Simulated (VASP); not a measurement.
# H3C3NO in VASP: further runs, part 2 of 2

VASP 6.6.1.

## 3. Single point, PBE+D3(BJ)

The input, INCAR:

```
SYSTEM = H3C3NO
PREC     = Accurate       ! precision mode
ENCUT    = 520            ! plane-wave cutoff, eV
EDIFF    = 1E-6           ! SCF threshold, eV
ISMEAR   = -1             ! smearing method
SIGMA    = 0.05           ! smearing width, eV
LREAL    = Auto         
LASPH    = .TRUE.         ! aspherical terms in the spheres
NELM     = 100            ! most SCF steps
ALGO     = Normal         ! electronic algorithm
ISIF     = 2              ! what is computed and relaxed
LWAVE    = .FALSE.        ! write WAVECAR
LCHARG   = .FALSE.        ! write CHGCAR
GGA      = PE             ! functional
IVDW     = 12             ! dispersion correction
NBANDS   = 57             ! bands
```

The input, KPOINTS:

```
regular mesh
0
G
  1 1 1
  0 0 0
```

The input, POSCAR:

```
H3C3NO
1.0
    7.0338500000      0.0000000000      0.0000000000
    0.0000000000      7.0338500000      0.0000000000
    0.0000000000      0.0000000000      7.0338500000
C N H O
9 3 9 3
Direct
    0.3142517967      0.1505718774      0.9830462691
    0.2452995159      0.1048216837      1.1673550047
    0.1778968844      0.6208833000      0.4143818819
    0.2014401786      0.7079337774      0.6030410088
    0.9065163460      0.2453279498      0.8101253225
    0.7294013947      0.3217441373      0.7344768512
    0.6760735586     -0.0663647931      0.2536306575
    0.7208996496      0.7564704962      0.7803123467
    0.7305956198      0.4987311359      0.1824605302
    0.1723664849      0.0666491324      1.3115150309
    0.1930379522      0.7889989124      0.7485374297
    0.5856678775      0.3676649346      0.6617428578
    0.2272155363      0.0608628276      0.8937637283
    0.3019114710      0.2993239833      0.9448026330
    0.4653354848      0.1244837465      0.9578538069
    0.1195788935      0.7072940139      0.3029208755
    0.3056505328      0.5564235803      0.3735649751
    0.0683693852      0.5104316981      0.4304897034
    0.9244297220      0.2744016435      0.9663413351
    0.9187713699      0.0958081278      0.7851034640
    1.0357201248      0.2887892122      0.7406327971
    0.8162101836     -0.0958934296      0.3278716492
    0.5941696226      0.8082913340      0.6991334760
    0.5671431719      0.5026265843      0.1953126666
```

Potentials or basis: VASP PAW PBE potentials, release 64 (C, N, H, O).

The run is started by

```console
cat potpaw_PBE.64/C/POTCAR potpaw_PBE.64/N/POTCAR potpaw_PBE.64/H/POTCAR potpaw_PBE.64/O/POTCAR > POTCAR
mpirun -np 1 vasp_gam > vasp.out
```

Run time: 25 s. Hardware: 1 thread of Intel Xeon 6975P-C (Granite Rapids), shared host; peak memory 0.36 GiB.

Results (log left out):

| Item | Value |
| --- | --- |
| Free energy | -155.3565 eV |
| Pressure | 1.2 GPa |
| Largest force | 2.741 eV/Å |
| Dispersion energy per atom | -0.056 eV |

Forces on the atoms (eV/Å):
```
C    0.536  0.184 -0.312
C   -0.113  0.217  1.178
C   -1.264 -0.384  1.762
C   -0.969  0.980 -0.176
C   -0.254  0.581  1.113
C   -0.546 -0.091 -0.888
C   -0.721  0.341 -0.471
C    2.153 -0.794  1.498
C   -1.185 -0.117  0.174
N    0.316  0.252 -0.142
N    0.124 -0.795 -0.760
N    1.171 -0.345  0.701
H    0.124 -0.284 -0.940
H   -0.452  0.507  0.100
H   -0.011 -0.553  0.254
H    0.122  1.036 -0.195
H    1.405 -0.816 -0.591
H    0.176 -0.334  0.107
H   -0.239 -0.106 -0.794
H   -0.508 -1.224  0.057
H    0.321  1.023 -0.560
O    0.541 -0.217  0.476
O   -1.944  1.010 -1.393
O    1.217 -0.068 -0.195
```

Stress tensor (GPa, compression positive):
```
 1.30 -0.22  0.10
-0.22  2.24 -0.52
 0.10 -0.52  0.05
```

Levels at points of the mesh, in eV from the Fermi level:
```csv
k point,band 35,band 36,band 37,band 38,band 39,band 40,band 41,band 42,band 43,band 44
"(0.00, 0.00, 0.00)",-1.74,-1.65,-1.50,-1.48,-1.19,3.69,3.80,4.13,4.26,4.66
```

Caveat: the k points lie up to 0.89 Å⁻¹ apart.

## 4. Single point, PBE+D3(BJ)

Changes to INCAR since step 3:

```diff
@@ -8,3 +8,3 @@
 LASPH    = .TRUE.         ! aspherical terms in the spheres
-NELM     = 100            ! most SCF steps
+NELM     = 60             ! most SCF steps
 ALGO     = Normal         ! electronic algorithm
```

KPOINTS is that of step 3.

The input, POSCAR:

```
H3C3NO
1.0
    7.0338500000      0.0000000000      0.0000000000
    0.0000000000      7.0338500000      0.0000000000
    0.0000000000      0.0000000000      7.0338500000
C N H O
9 3 9 3
Direct
    0.3490975781      0.1154844075      0.9515699084
    0.2766905749      0.0836099718      1.1408830157
    0.1152569361      0.5976812130      0.4366029984
    0.1462499200      0.6986358822      0.6117986593
    0.9608678035      0.2505313591      0.7462342814
    0.7732322981      0.3144792681      0.7075357024
    0.7053036388      0.0002843393      0.2030182617
    0.7297283849      0.8165087399      0.7451680090
    0.7157957591      0.4375128841      0.2344235376
    0.1873369492      0.0801410323      1.2823986864
    0.1566567385      0.7597972661      0.7640054877
    0.6143861470      0.3560781080      0.6989344385
    0.2346936599      0.0718809756      0.8552784037
    0.3761666797      0.2735059747      0.9369548682
    0.4886370906      0.0457359767      0.9315239876
    0.1328717559      0.6837080688      0.3023806308
    0.2108518095      0.4736381925      0.4018283017
   -0.0318175679      0.5513054728      0.4276747443
    0.9940075492      0.3184742353      0.8885461021
    0.9570576569      0.0982250119      0.7691093782
    1.0881949430      0.2654023046      0.6499712106
    0.8087747109     -0.0882873533      0.2879788452
    0.5720195910      0.7941881047      0.7316618921
    0.6175849641      0.5352403023      0.1550360045
```

The run is started by

```console
cat potpaw_PBE.64/C/POTCAR potpaw_PBE.64/N/POTCAR potpaw_PBE.64/H/POTCAR potpaw_PBE.64/O/POTCAR > POTCAR
mpirun -np 1 vasp_gam > vasp.out
```

Wall time 25 s (1 thread of Intel Xeon 6975P-C (Granite Rapids), shared host); peak memory 0.36 GiB.

The run converged. Its results:

* Free energy: -155.2768 eV
* Pressure: 1.3 GPa
* Largest force: 2.454 eV/Å
* Dispersion energy per atom: -0.056 eV

Forces on the atoms (eV/Å):
```
C    0.606  1.083  0.372
C   -1.159  0.376  0.992
C    0.737 -0.075 -2.056
C    0.110 -0.937 -0.887
C    1.681  0.227  1.253
C    0.472 -0.147 -0.561
C   -0.754  0.789 -0.703
C    1.894  0.308  0.160
C    1.448 -1.453  1.095
N    0.959 -0.111 -0.667
N    0.154  0.534  0.852
N   -0.980  0.395 -0.383
H    0.593 -0.266 -0.260
H   -0.171 -0.900 -0.025
H   -0.773  0.098 -0.174
H   -0.008  0.183  0.955
H   -0.432  0.511  0.943
H   -0.313 -0.323  0.216
H    0.194 -0.436 -0.809
H   -0.243 -0.607  0.215
H   -1.254  0.547  0.071
O    0.836 -0.877  0.868
O   -1.998 -0.356 -0.288
O   -1.600  1.438 -1.181
```

Stress tensor (GPa, compression positive):
```
 2.98 -0.37  1.92
-0.37  0.98 -1.04
 1.92 -1.04  0.01
```

Levels at points of the mesh, in eV from the Fermi level:
```tsv
k point	band 36	band 37	band 38	band 39	band 40	band 41	band 42	band 43
(0.00, 0.00, 0.00)	-1.69	-1.54	-1.50	-1.24	3.94	4.05	4.28	4.43
```

Caveat: the k points lie up to 0.89 Å⁻¹ apart.

## 5. Molecular dynamics, PBE+D3(BJ)

The input, INCAR:

```
PREC = Accurate
ENCUT = 520
EDIFF = 1E-5
ISMEAR = -1
SIGMA = 0.05
LREAL = Auto
LASPH = True
NELM = 100
ALGO = Normal
ISIF = 2
LWAVE = False
LCHARG = True
GGA = PE
IVDW = 12
IBRION = 0
NSW = 40
POTIM = 0.75
TEBEG = 350.0
TEEND = 350.0
ISYM = 0
NELMIN = 4
RANDOM_SEED = 252297 0 0
MDALGO = 3
LANGEVIN_GAMMA = 20 20 20 20
```

The input, KPOINTS:

```
Automatic mesh
0
Gamma
  1 1 1
```

The input, POSCAR:

```
H3C3NO
1.0
    7.0338500000      0.0000000000      0.0000000000
    0.0000000000      7.0338500000      0.0000000000
    0.0000000000      0.0000000000      7.0338500000
C N H O
9 3 9 3
Direct
    0.3247375900      0.1482899800      0.9658702100
    0.2711905500      0.1053859400      1.1601100200
    0.1760016900      0.5775931200      0.4332748100
    0.1523049100      0.6770808400      0.6119126300
    0.8924603000      0.2888012900      0.7742185900
    0.7151950300      0.3196356300      0.6735772900
    0.7647570400      0.0131661100      0.2101894500
    0.6812615400      0.7577265200      0.7989413500
    0.7080122500      0.4937056900      0.2036680500
    0.2280150900      0.0710064500      1.3160060900
    0.1324796500      0.7542657100      0.7566798900
    0.5737018700      0.3451853300      0.5920932200
    0.2576535000      0.0461736100      0.8680593000
    0.2831362500      0.2940238200      0.9288704800
    0.4792341900      0.1372471700      0.9497246800
    0.2317303700      0.6765209500      0.3259956600
    0.2763903700      0.4593310100      0.4519979500
    0.0383327700      0.5230074800      0.3832756100
    0.8724888800      0.1841525200      0.8884422900
    1.0013024100      0.2353485100      0.6755599800
    0.9404390100      0.4241830000      0.8361272200
    0.7859978900     -0.0925228000      0.3311511400
    0.6111053200      0.8753951500      0.7128881400
    0.5522309500      0.5107719200      0.1628523500
```

The run is started by

```console
cat potpaw_PBE.64/C/POTCAR potpaw_PBE.64/N/POTCAR potpaw_PBE.64/H/POTCAR potpaw_PBE.64/O/POTCAR > POTCAR
mpirun -np 1 vasp_gam > vasp.out
```

Run time: 6.1 min. Hardware: 1 thread of Intel Xeon 6975P-C (Granite Rapids), shared host; peak memory 0.45 GiB.

It converged, with:

```yaml
Dispersion_energy_per_atom: -0.056 eV
```

Step by step:
```tsv
step	potential energy change (eV)	largest force (eV/Å)	pressure (GPa)	volume (Å³)	temperature (K)
1	0.0000	0.5006	0.27	348.00	349
2	0.0438	1.4210	0.36	348.00	323
3	0.1412	2.8480	0.46	348.00	292
4	0.2572	3.9932	0.59	348.00	269
5	0.3324	4.8838	0.56	348.00	249
6	0.3444	5.3374	0.41	348.00	243
7	0.3323	5.2934	0.32	348.00	238
8	0.3058	4.6459	0.31	348.00	248
9	0.3017	3.7180	0.25	348.00	242
10	0.3029	2.3850	0.19	348.00	240
11	0.3041	1.8030	0.23	348.00	239
12	0.3014	1.9329	0.32	348.00	224
13	0.2863	3.1330	0.34	348.00	228
14	0.2709	4.1771	0.46	348.00	229
15	0.2689	4.7784	0.54	348.00	222
16	0.2589	4.5810	0.46	348.00	231
17	0.2468	3.8963	0.27	348.00	236
18	0.2392	2.7983	0.02	348.00	240
19	0.2485	2.1767	-0.29	348.00	233
20	0.2707	2.2908	-0.67	348.00	224
21	0.3139	2.2732	-1.01	348.00	216
22	0.3465	2.6087	-1.21	348.00	204
23	0.3805	3.1069	-1.36	348.00	193
24	0.4195	3.2579	-1.46	348.00	193
25	0.4453	3.2203	-1.35	348.00	201
26	0.4522	3.0079	-1.09	348.00	203
27	0.4330	2.5586	-0.75	348.00	211
28	0.4090	2.0926	-0.33	348.00	212
29	0.3871	2.0551	0.08	348.00	218
30	0.3707	2.4663	0.58	348.00	240
31	0.3661	2.7971	1.04	348.00	242
32	0.3817	2.8036	1.37	348.00	236
33	0.4090	2.7866	1.41	348.00	240
34	0.4346	3.0472	1.29	348.00	233
35	0.4316	3.3812	0.96	348.00	227
36	0.4094	3.4979	0.60	348.00	240
37	0.3808	3.2424	0.18	348.00	248
38	0.3600	2.6160	-0.17	348.00	252
39	0.3798	1.9378	-0.43	348.00	248
40	0.4177	1.9557	-0.65	348.00	232
```

Caveat: the k points lie up to 0.89 Å⁻¹ apart.

## 6. Overview

| task | cell | pressure (GPa) | largest force (eV/Å) |
| --- | --- | --- | --- |
| single point | as given, atomic positions A | 0.5 | 3.42 |
| single point | as given, atomic positions B | 1.2 | 2.74 |
| single point | as given, atomic positions C | 1.3 | 2.45 |
| molecular dynamics | as given, atomic positions D | - | - |

Alike in all rows: level PBE+D3(BJ); potentials or basis VASP PAW PBE potentials, release 64 (C, N, H, O); no spin polarisation; k mesh 1 × 1 × 1; cutoff (eV) 520; smearing fermi-dirac 0.05 eV.

Caveats: all runs use coarse meshes.

Total energies depend on the potentials used, so only differences within one code and one set of settings carry meaning.
